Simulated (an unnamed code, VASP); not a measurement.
# CdP2C in VASP and in the unnamed code

INCAR

```
ALGO     = Normal         # electronic algorithm
EDIFF    = 1E-7           # SCF threshold, eV
ENCUT    = 520            # plane-wave cutoff, eV
GGA      = PE             # functional
ISIF     = 2              # what is computed and relaxed
ISMEAR   = 1              # smearing method
LASPH    = True           # aspherical terms in the spheres
LCHARG   = True           # write CHGCAR
LELF     = True           # ELF
LREAL    = False          # projectors in reciprocal space
LVHAR    = True         
LWAVE    = False          # write WAVECAR
NBANDS   = 21             # bands
NELM     = 100            # most SCF steps
PREC     = Accurate       # precision mode
SIGMA    = 0.5            # smearing width, eV
```

Contents of KPOINTS:

```
k-points
0
Gamma
  9 9 2
```

File POSCAR:

```
CdP2C
1.0
    2.8780504675      0.0000000000      0.0000000000
   -1.4390252338      2.4924648183      0.0000000000
    0.0000000000      0.0000000000      8.9238033731
Cd C P
1 1 2
Direct
    0.3333333333      0.6666666667      0.0895394088
    0.6666666667      0.3333333333      0.5155916076
    0.3333333333      0.6666666667      0.4212765494
    0.6666666667      0.3333333333      0.7235924341
```

Input for the unnamed code:

```yaml
crystal:
  lattice:
    - [2.8780504675, 0.0, 0.0]
    - [-1.4390252338, 2.4924648183, 0.0]
    - [0.0, 0.0, 8.9238033731]
  atoms:
    - { symbol: Cd, position: [0.3333333333, 0.6666666667, 0.0895394088] }
    - { symbol: C, position: [0.6666666667, 0.3333333333, 0.5155916076] }
    - { symbol: P, position: [0.3333333333, 0.6666666667, 0.4212765494] }
    - { symbol: P, position: [0.6666666667, 0.3333333333, 0.7235924341] }
kpoints:
  mp_grid: { grid: [9, 9, 2] }
hamiltonian:
  xc: pbe
scf:
  occupations: { method: methfessel_paxton, width: 0.5 }
  n_extra_bands: 5
output:
  forces: true
  stress: true
  eigenvalues: true
```

Alike in both runs: task single point; functional PBE; k mesh 9 × 9 × 2; occupations methfessel-paxton of order 1, width 0.5 eV; no spin polarisation.

|  | VASP | unnamed code |
| --- | --- | --- |
| version | VASP 6.6.1 | unnamed code |
| potentials or method | VASP PAW PBE potentials, release 64 (Cd, C, P) | plane waves |
| plane-wave cutoff (eV) | 520 | 420 |
| valence electrons in the cell | 26 | 34 |

VASP gave:

```
pressure (GPa)                                  : 1.7
largest component of the traceless stress (GPa) : 0.55
rms of the force components (eV/Å)              : 0.102
```

Question: What did the unnamed code give for the same quantities?

Answer: Pressure (GPa): 1.8; largest component of the traceless stress (GPa): 0.74; rms of the force components (eV/Å): 0.125.

Atom by atom the forces differ by 0.027 eV/Å (rms over components). The two sets of potentials don't hold the same shells in valence.

Time and hardware:

|  | VASP | unnamed code |
| --- | --- | --- |
| wall time | not given | 2.2 s |
| run on | 1 core | 4 threads |
| processor | Intel Xeon 6975P-C (Granite Rapids) | Arm Neoverse N1 |
| launch command | `mpirun -np 1 vasp_std > vasp.out` | `dft run input.yaml --threads 4 --pin off --max-ram 3686MiB --backend cpu --events-out ev --progress --plain --runs-dir out` |

Each run was timed once on a host shared with other jobs, which can slow it. A time includes anything else that the run computed. The unnamed code was a development build. These times show the scale of the cost.
